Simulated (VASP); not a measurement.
Calculation: PBE GGA, VASP's PBE PAW potentials (set 64) (plane waves; VASP 6.6.1).

A VASP calculation is set up with these files.

**POSCAR**
```
Ni30Si
1
    7.0318931240     0.0000000000     0.0000000000
    0.0000000000     7.0318931240    -0.0000000000
   -0.0000000000    -0.0000000000     7.0318931240
Ni Si
30 1
Direct
  0.4958270000   0.0000160000  -0.0000360000
  0.7468790000   0.2469500000  -0.0023990000
  0.7493050000  -0.0021470000   0.2464550000
 -0.0013170000  -0.0028400000   0.0032260000
  0.2538430000   0.2460690000   0.0016970000
  0.5006200000   0.5033920000   0.0014220000
  0.7504080000   0.7517250000  -0.0009680000
  0.2516570000   0.0027690000   0.2497070000
  0.7471840000   0.5001800000   0.2537970000
  0.5012740000   0.0030750000   0.5040130000
  0.7473200000   0.2478110000   0.5031820000
  0.7534630000   0.0022010000   0.7486950000
 -0.0003110000   0.5009420000  -0.0000320000
  0.2498120000   0.7494510000   0.0031570000
 -0.0026650000   0.2515990000   0.2517350000
  0.2536240000   0.4960750000   0.2512540000
  0.5011770000   0.7496740000   0.2461910000
 -0.0039330000  -0.0028160000   0.5025100000
  0.2471240000   0.2469210000   0.4987460000
  0.7498680000   0.7516850000   0.5025670000
  0.2480120000   0.0034900000   0.7459340000
  0.4989360000   0.2474400000   0.7486600000
  0.7495240000   0.4999840000   0.7492700000
 -0.0024350000   0.7475850000   0.2477190000
  0.0019520000   0.4992830000   0.5007150000
  0.2499520000   0.7494040000   0.5020010000
  0.0004790000   0.2483180000   0.7540120000
  0.2476550000   0.4969210000   0.7509800000
  0.4999310000   0.7473000000   0.7466700000
  0.0003370000   0.7482040000   0.7466170000
  0.5037540000   0.2525890000   0.2541200000
```

INCAR:
```
ALGO = Fast
EDIFF = 1E-5
EDIFFG = -0.03
ENCUT = 400
GGA = PE
IBRION = 2
ISIF = 2
ISMEAR = 1
ISPIN = 2
ISYM = 0
LASPH = .True.
LCHARG = .False.
LMAXMIX = 4
LORBIT = 10
LREAL = Auto
LWAVE = .False.
MAGMOM = 0.7 0.7 0.7 0.7 0.7 0.7 0.7 0.7 0.7 0.7 0.7 0.7 0.7 0.7 0.7 0.7 0.7 0.7 0.7 0.7 0.7 0.7 0.7 0.7 0.7 0.7 0.7 0.7 0.7 0.7 0.0
NELM = 100
NELMIN = 4
NSW = 60
PREC = Normal
SIGMA = 0.1
SYSTEM = Ni30Si
```

### KPOINTS
```
kpoints
0
Monkhorst-Pack
  2 2 2
```

POTCAR, in this order: Ni Si (PBE.64 set). Program: vasp_std.

The run wrote:

### OSZICAR
```
...
RMM:   7    -0.170135360298E+03    0.15303E-03   -0.16711E-04  3072   0.564E-02    0.939E-02
RMM:   8    -0.170135357279E+03    0.30191E-05   -0.81972E-05  3061   0.370E-02
   6 F= -.17013536E+03 E0= -.17013210E+03  d E =-.368345E-02  mag=    18.0000
       N       E                     dE             d eps       ncg     rms          rms(c)
DAV:   1    -0.170135763741E+03   -0.40344E-03   -0.34797E-01  3200   0.136E+00    0.159E-01
RMM:   2    -0.170137972725E+03   -0.22090E-02   -0.43877E-03  3072   0.315E-01    0.809E-01
RMM:   3    -0.170136216233E+03    0.17565E-02   -0.17486E-03  3072   0.185E-01    0.193E-01
RMM:   4    -0.170136290159E+03   -0.73925E-04   -0.46213E-04  3072   0.872E-02    0.213E-01
RMM:   5    -0.170136205100E+03    0.85058E-04   -0.18790E-04  3072   0.619E-02    0.124E-01
RMM:   6    -0.170136162377E+03    0.42723E-04   -0.68773E-05  3034   0.358E-02    0.438E-02
RMM:   7    -0.170136177558E+03   -0.15181E-04   -0.42510E-05  2531   0.262E-02    0.946E-02
RMM:   8    -0.170136156460E+03    0.21098E-04   -0.34198E-05  2058   0.252E-02    0.681E-02
RMM:   9    -0.170136144779E+03    0.11681E-04   -0.22169E-05  1719   0.196E-02    0.272E-02
RMM:  10    -0.170136150132E+03   -0.53528E-05   -0.11135E-05  1609   0.139E-02
   7 F= -.17013615E+03 E0= -.17013283E+03  d E =-.447630E-02  mag=    18.0000
       N       E                     dE             d eps       ncg     rms          rms(c)
DAV:   1    -0.170134341914E+03    0.18029E-02   -0.13868E+00  3072   0.271E+00    0.260E-01
RMM:   2    -0.170136568502E+03   -0.22266E-02   -0.12910E-02  3072   0.576E-01    0.571E-01
RMM:   3    -0.170136388093E+03    0.18041E-03   -0.30023E-03  3072   0.226E-01    0.430E-01
RMM:   4    -0.170136365289E+03    0.22803E-04   -0.10733E-03  3077   0.144E-01    0.351E-01
RMM:   5    -0.170136037037E+03    0.32825E-03   -0.46095E-04  3082   0.946E-02    0.843E-02
RMM:   6    -0.170136109122E+03   -0.72085E-04   -0.21097E-04  3066   0.585E-02    0.196E-01
RMM:   7    -0.170135992248E+03    0.11687E-03   -0.14913E-04  3072   0.528E-02    0.101E-01
RMM:   8    -0.170135976152E+03    0.16096E-04   -0.80128E-05  3065   0.371E-02    0.777E-02
RMM:   9    -0.170135990902E+03   -0.14750E-04   -0.51689E-05  2733   0.292E-02    0.954E-02
RMM:  10    -0.170135961773E+03    0.29129E-04   -0.28995E-05  2012   0.247E-02    0.287E-02
RMM:  11    -0.170135960030E+03    0.17430E-05   -0.49243E-06  1610   0.906E-03
   8 F= -.17013596E+03 E0= -.17013265E+03  d E =-.428620E-02  mag=    18.0000
       N       E                     dE             d eps       ncg     rms          rms(c)
DAV:   1    -0.170135784463E+03    0.17731E-03   -0.47872E-01  3072   0.159E+00    0.154E-01
RMM:   2    -0.170136670560E+03   -0.88610E-03   -0.45398E-03  3072   0.340E-01    0.389E-01
RMM:   3    -0.170136450592E+03    0.21997E-03   -0.10629E-03  3072   0.137E-01    0.227E-01
RMM:   4    -0.170136523445E+03   -0.72852E-04   -0.39942E-04  3072   0.859E-02    0.241E-01
RMM:   5    -0.170136363253E+03    0.16019E-03   -0.18889E-04  3072   0.618E-02    0.531E-02
RMM:   6    -0.170136378271E+03   -0.15018E-04   -0.69980E-05  3049   0.338E-02    0.979E-02
RMM:   7    -0.170136363403E+03    0.14867E-04   -0.52772E-05  2968   0.303E-02    0.877E-02
RMM:   8    -0.170136338204E+03    0.25199E-04   -0.40113E-05  2410   0.270E-02    0.331E-02
RMM:   9    -0.170136347765E+03   -0.95604E-05   -0.19979E-05  1689   0.180E-02
   9 F= -.17013635E+03 E0= -.17013304E+03  d E =-.467394E-02  mag=    18.0000
       N       E                     dE             d eps       ncg     rms          rms(c)
DAV:   1    -0.170136715090E+03   -0.37689E-03   -0.73851E-01  3072   0.198E+00    0.201E-01
RMM:   2    -0.170139083515E+03   -0.23684E-02   -0.85161E-03  3072   0.462E-01    0.768E-01
RMM:   3    -0.170137718899E+03    0.13646E-02   -0.20962E-03  3075   0.194E-01    0.211E-01
RMM:   4    -0.170137995213E+03   -0.27631E-03   -0.74004E-04  3077   0.112E-01    0.326E-01
RMM:   5    -0.170137707112E+03    0.28810E-03   -0.35742E-04  3075   0.859E-02    0.887E-02
RMM:   6    -0.170137715456E+03   -0.83433E-05   -0.11715E-04  3064   0.434E-02    0.107E-01
RMM:   7    -0.170137719858E+03   -0.44019E-05   -0.95562E-05  3068   0.401E-02
  10 F= -.17013772E+03 E0= -.17013439E+03  d E =-.137209E-02  mag=    18.0000
       N       E                     dE             d eps       ncg     rms          rms(c)
DAV:   1    -0.170137720121E+03   -0.46653E-05   -0.40813E-02  3200   0.491E-01    0.690E-02
RMM:   2    -0.170138369165E+03   -0.64904E-03   -0.90707E-04  3072   0.138E-01    0.459E-01
RMM:   3    -0.170137779140E+03    0.59002E-03   -0.42411E-04  3072   0.919E-02    0.790E-02
RMM:   4    -0.170137780699E+03   -0.15587E-05   -0.73592E-05  3072   0.335E-02
  11 F= -.17013778E+03 E0= -.17013439E+03  d E =-.143293E-02  mag=    18.0000
       N       E                     dE             d eps       ncg     rms          rms(c)
DAV:   1    -0.170137793144E+03   -0.14004E-04   -0.79346E-03  3200   0.217E-01    0.543E-02
RMM:   2    -0.170138306231E+03   -0.51309E-03   -0.43354E-04  3072   0.878E-02    0.436E-01
RMM:   3    -0.170137804782E+03    0.50145E-03   -0.27851E-04  3069   0.757E-02    0.712E-02
RMM:   4    -0.170137795994E+03    0.87876E-05   -0.32514E-05  2115   0.220E-02
  12 F= -.17013780E+03 E0= -.17013439E+03  d E =-.144823E-02  mag=    18.0000
       N       E                     dE             d eps       ncg     rms          rms(c)
DAV:   1    -0.170137770404E+03    0.34378E-04   -0.30867E-02  3168   0.409E-01    0.648E-02
RMM:   2    -0.170138304442E+03   -0.53404E-03   -0.66243E-04  3072   0.117E-01    0.422E-01
RMM:   3    -0.170137812767E+03    0.49168E-03   -0.33669E-04  3072   0.825E-02    0.848E-02
RMM:   4    -0.170137806892E+03    0.58753E-05   -0.64318E-05  3060   0.318E-02
  13 F= -.17013781E+03 E0= -.17013439E+03  d E =-.145913E-02  mag=    18.0000
       N       E                     dE             d eps       ncg     rms          rms(c)
DAV:   1    -0.170137790200E+03    0.22567E-04   -0.11082E-02  3168   0.257E-01    0.626E-02
RMM:   2    -0.170138517897E+03   -0.72770E-03   -0.64821E-04  3072   0.108E-01    0.506E-01
RMM:   3    -0.170137819385E+03    0.69851E-03   -0.40740E-04  3072   0.914E-02    0.900E-02
RMM:   4    -0.170137800473E+03    0.18911E-04   -0.48769E-05  2722   0.270E-02    0.332E-02
RMM:   5    -0.170137803755E+03   -0.32821E-05   -0.14614E-05  1611   0.149E-02
  14 F= -.17013780E+03 E0= -.17013440E+03  d E =-.145599E-02  mag=    18.0000
       N       E                     dE             d eps       ncg     rms          rms(c)
DAV:   1    -0.170137794758E+03    0.57159E-05   -0.27638E-03  3200   0.128E-01    0.166E-02
RMM:   2    -0.170137826756E+03   -0.31999E-04   -0.55885E-05  2946   0.337E-02    0.984E-02
RMM:   3    -0.170137799358E+03    0.27399E-04   -0.24749E-05  1798   0.223E-02    0.194E-02
RMM:   4    -0.170137799496E+03   -0.13841E-06   -0.46530E-06  1548   0.893E-03
  15 F= -.17013780E+03 E0= -.17013439E+03  d E =-.145173E-02  mag=    18.0000
       N       E                     dE             d eps       ncg     rms          rms(c)
DAV:   1    -0.170137787471E+03    0.11887E-04   -0.27005E-01  3072   0.120E+00    0.128E-01
RMM:   2    -0.170138906097E+03   -0.11186E-02   -0.35097E-03  3072   0.291E-01    0.548E-01
RMM:   3    -0.170138169575E+03    0.73652E-03   -0.94354E-04  3084   0.130E-01    0.126E-01
RMM:   4    -0.170138267524E+03   -0.97949E-04   -0.28208E-04  3092   0.679E-02    0.191E-01
RMM:   5    -0.170138166647E+03    0.10088E-03   -0.13369E-04  3064   0.520E-02    0.486E-02
RMM:   6    -0.170138179578E+03   -0.12930E-04   -0.46189E-05  2938   0.268E-02    0.874E-02
RMM:   7    -0.170138162729E+03    0.16848E-04   -0.37493E-05  2243   0.253E-02    0.598E-02
RMM:   8    -0.170138152646E+03    0.10084E-04   -0.23539E-05  1737   0.210E-02    0.287E-02
RMM:   9    -0.170138159554E+03   -0.69082E-05   -0.12260E-05  1644   0.143E-02
  16 F= -.17013816E+03 E0= -.17013471E+03  d E =-.360058E-03  mag=    18.0000
```

**OUTCAR**
```
------------------------ aborting loop because EDIFF is reached ----------------------------------------
  FORCE on cell =-STRESS in cart. coord.  units (eV):
  Direction    XX          YY          ZZ          XY          YZ          ZX
  --------------------------------------------------------------------------------------
  Total       -5.1600250     -4.1726403     -4.2415441     -0.0364935      0.1566547      0.0384196
  in kB      -23.7763728    -19.2266997    -19.5441951     -0.1681547      0.7218338      0.1770297
  external PRESSURE =     -20.8490892 kB  Pullay stress =       0.0000000 kB
  volume of cell :      347.71
      direct lattice vectors                 reciprocal lattice vectors
     7.031893124  0.000000000  0.000000000     0.142209215  0.000000000  0.000000000
     0.000000000  7.031893124  0.000000000     0.000000000  0.142209215  0.000000000
     0.000000000  0.000000000  7.031893124     0.000000000  0.000000000  0.142209215
 POSITION                                       TOTAL-FORCE (eV/Angst)
 -----------------------------------------------------------------------------------
      3.51383      7.03123      0.00398         0.002292     -0.004802     -0.000442
      5.26238      1.75724      0.00895        -0.004113      0.000805      0.001535
      5.26351      0.00338      1.76408        -0.004441     -0.011018     -0.001782
      7.02976      7.03052      0.00278        -0.001186     -0.006526      0.002162
      1.76433      1.75761      0.00776        -0.008047     -0.003115      0.003460
      3.51416      3.51384      0.00399        -0.003742     -0.009304     -0.006344
      5.26484      5.26644      0.00663         0.002112      0.000735     -0.001875
      1.76163      0.00082      1.76196         0.004636      0.002065      0.002739
      5.22042      3.49454      1.78545         0.002415      0.008330      0.009337
      3.51382      7.03022      3.51875         0.005003      0.015539     -0.006665
      5.22143      1.77998      3.50265        -0.010756      0.002902      0.011677
      5.26662      7.03131      5.27263         0.001345     -0.004667      0.003568
      7.02982      3.51355      0.00209         0.009574     -0.007822     -0.001157
      1.76134      5.26656      0.00558         0.001507     -0.002596     -0.004914
      7.02982      1.76549      1.77254        -0.003727      0.006720      0.007192
      1.80775      3.49470      1.78595        -0.001201      0.006406      0.001058
      3.51336      5.26163      1.78501         0.001264     -0.001826      0.007673
      7.03098      7.02998      3.51776        -0.014258     -0.006565     -0.002284
      1.80522      1.77814      3.50460         0.001335      0.014613     -0.004332
      5.26267      5.25585      3.51854        -0.003423      0.000326      0.008045
      1.76067      7.03059      5.27347         0.002726      0.004943     -0.001778
      3.51389      1.77739      5.26809         0.000178      0.001895     -0.007008
      5.26220      3.51272      5.26248        -0.011494     -0.004248     -0.000741
      7.02872      5.25588      1.76287         0.005662      0.002218      0.002720
      7.02907      3.51083      3.51610         0.009970     -0.004884     -0.002379
      1.76468      5.25631      3.51959         0.003141     -0.007857     -0.007416
      7.02902      1.75705      5.26725         0.004473      0.003647     -0.005665
      1.76433      3.51224      5.26139         0.007092      0.002578      0.005544
      3.51351      5.24038      5.24901        -0.005114     -0.001211     -0.004157
      7.03000      5.27166      5.27603         0.004825      0.002387     -0.006133
      3.51257      1.75226      1.76049         0.001954      0.000330     -0.001637
 -----------------------------------------------------------------------------------
    total drift:                                0.054141      0.062626     -0.178155
  FREE ENERGIE OF THE ION-ELECTRON SYSTEM (eV)
  ---------------------------------------------------
  free  energy   TOTEN  =      -170.1381595538 eV

  energy  without entropy=     -170.1277970804  energy(sigma->0) =     -170.13470540

 total charge

# of ion       s       p       d       tot
------------------------------------------
    1        0.489   0.505   8.334   9.328
    2        0.491   0.505   8.344   9.340
    3        0.490   0.504   8.345   9.339
    4        0.496   0.492   8.305   9.293
    5        0.491   0.505   8.345   9.340
    6        0.499   0.520   8.332   9.351
    7        0.494   0.489   8.314   9.297
    8        0.490   0.504   8.345   9.339
    9        0.490   0.481   8.335   9.306
   10        0.499   0.520   8.334   9.352
   11        0.490   0.481   8.337   9.307
   12        0.494   0.489   8.314   9.296
   13        0.490   0.486   8.300   9.275
   14        0.494   0.489   8.315   9.298
   15        0.495   0.487   8.316   9.298
   16        0.490   0.480   8.335   9.305
   17        0.499   0.469   8.304   9.272
   18        0.490   0.486   8.301   9.277
   19        0.490   0.481   8.337   9.308
   20        0.497   0.467   8.303   9.267
   21        0.494   0.489   8.315   9.298
   22        0.499   0.469   8.303   9.272
   23        0.497   0.467   8.302   9.266
   24        0.492   0.481   8.321   9.294
   25        0.502   0.503   8.303   9.308
   26        0.497   0.467   8.304   9.268
   27        0.492   0.481   8.322   9.295
   28        0.497   0.468   8.302   9.267
   29        0.494   0.458   8.311   9.264
   30        0.496   0.493   8.310   9.298
   31        0.722   0.834   0.000   1.556
--------------------------------------------------
tot         15.542  15.448 249.585 280.575

 magnetization (x)

# of ion       s       p       d       tot
------------------------------------------
    1       -0.003  -0.022   0.585   0.560
    2       -0.004  -0.020   0.537   0.513
    3       -0.004  -0.020   0.536   0.512
    4       -0.002  -0.019   0.681   0.661
    5       -0.004  -0.020   0.536   0.512
    6       -0.004  -0.022   0.568   0.542
    7       -0.004  -0.020   0.664   0.640
    8       -0.004  -0.020   0.537   0.513
    9       -0.004  -0.021   0.565   0.540
   10       -0.004  -0.022   0.565   0.539
   11       -0.004  -0.021   0.564   0.539
   12       -0.004  -0.020   0.664   0.640
   13       -0.004  -0.022   0.732   0.707
   14       -0.004  -0.020   0.664   0.639
   15       -0.003  -0.018   0.642   0.621
...
```
(Selected blocks of OUTCAR.)

**CONTCAR**
```
Ni30Si
   1.00000000000000
     7.0318931239999998    0.0000000000000000    0.0000000000000000
     0.0000000000000000    7.0318931239999998    0.0000000000000000
     0.0000000000000000    0.0000000000000000    7.0318931239999998
  Ni              Si
    30     1
Direct
     0.4996984702367697    0.9999062021124365    0.0005665228713992
     0.7483594099351271    0.2498957294094547    0.0012729586537667
     0.7485189157957217    0.0004806564020789    0.2508682925921460
     0.9996962771229542    0.9998041618718888    0.0003959389087025
     0.2509046550867587    0.2499482586139801    0.0011040415297914
     0.4997464310464036    0.4997000253553774    0.0005674032362634
     0.7487084436485515    0.7489364647843464    0.0009431578019094
     0.2505205494566596    0.0001159849252770    0.2505668126838096
     0.7423921983875224    0.4969553901854428    0.2539075577528920
     0.4996971562998423    0.9997624630336727    0.5003988091739262
     0.7425351520418088    0.2531301757038412    0.4981086287054778
     0.7489624093137666    0.9999167744705749    0.7498162804290690
     0.9997047200201559    0.4996595810134648    0.0002978518421904
     0.2504781650477882    0.7489538038228531    0.0007936818054550
     0.9997054858912265    0.2510685771832515    0.2520715370476289
     0.2570793642951620    0.4969784698857341    0.2539789701424448
     0.4996315031516626    0.7482523090032241    0.2538453003299219
     0.9998705679669068    0.9997282712215674    0.5002582509796174
     0.2567195275784531    0.2528684541075754    0.4983864776933068
     0.7483997639894960    0.7474308542994874    0.5003683926506785
     0.2503837274628862    0.9998144128116266    0.7499354421654274
     0.4997069413379543    0.2527616236449448    0.7491705363304083
     0.7483339864770862    0.4995407020833285    0.7483731828502677
     0.9995486588299278    0.7474345186759020    0.2506969848615718
     0.9995991027837122    0.4992721313785275    0.5000222426486721
     0.2509542615138949    0.7474954844213320    0.5005176317631970
     0.9995920182808765    0.2498692301029598    0.7490507805997255
     0.2509033799850243    0.4994727290485880    0.7482179233050263
     0.4996532406561962    0.7452305605461815    0.7464574704165168
     0.9997313156236370    0.7496788074582570    0.7502996697651252
     0.4995202007360645    0.2491871924228135    0.2503582684636665
```

The cell is a supercell with a defect, built from Ni (fcc): Si on a Ni site next to an empty Ni site, relaxed as an endpoint of Si's hop into that vacancy.
